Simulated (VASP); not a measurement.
WSe₂ (2H layered) is relaxed at rising pressure, each step from the one before. Symmetry mostly holds the structure type, and other phases were not tried. At 45 GPa, where the compound is metallic in this calculation, a denser mesh and another smearing were used, which can leave a small step in the series.

```cif
data_Se4W2
_chemical_formula_sum 'W2 Se4'
_space_group_name_H-M_alt 'P 1'
_space_group_IT_number 1
_cell_length_a 3.25585
_cell_length_b 3.25585
_cell_length_c 12.82242
_cell_angle_alpha 90.000
_cell_angle_beta 90.000
_cell_angle_gamma 120.000
loop_
_space_group_symop_operation_xyz
  'x, y, z'
loop_
_atom_site_label
_atom_site_type_symbol
_atom_site_fract_x
_atom_site_fract_y
_atom_site_fract_z
_atom_site_occupancy
W1 W 0.33333 0.66667 0.25000 1
W2 W 0.66667 0.33333 0.75000 1
Se1 Se 0.33333 0.66667 0.88026 1
Se2 Se 0.66667 0.33333 0.38026 1
Se3 Se 0.66667 0.33333 0.11974 1
Se4 Se 0.33333 0.66667 0.61974 1
```

Method: LDA (Ceperley-Alder, Perdew-Zunger), VASP's LDA PAW potentials (set 64) (plane waves; VASP). Settings: 500 eV cut-off, 8×8×2 Γ-centred mesh, Gaussian smearing of 0.050 eV (at 45 GPa a 12×12×3 mesh and first-order Methfessel-Paxton smearing of 0.1 eV), potentials W_sv Se.

```tsv
P (GPa)	V (Å³/atom)	H − H(0) (eV/atom)	space group	k-mesh
0	19.62	0.000	P6_3/mmc	8×8×2
5	?	?	P6_3/mmc	8×8×2
10	17.37	1.142	P6_3/mmc	8×8×2
20	16.27	2.190	P6_3/mmc	8×8×2
30	?	?	P6_3/mmc	8×8×2
45	14.56	4.581	P6_3/mmc	12×12×3
```

Problem. Complete the blanks.

Solution. 
- 5, V (Å³/atom): 18.19
- 5, H − H(0) (eV/atom): 0.587
- 30, V (Å³/atom): 15.48
- 30, H − H(0) (eV/atom): 3.179

Pressures at which the relaxation failed are left out.

The compound is WSe2 in the 2H layered structure.
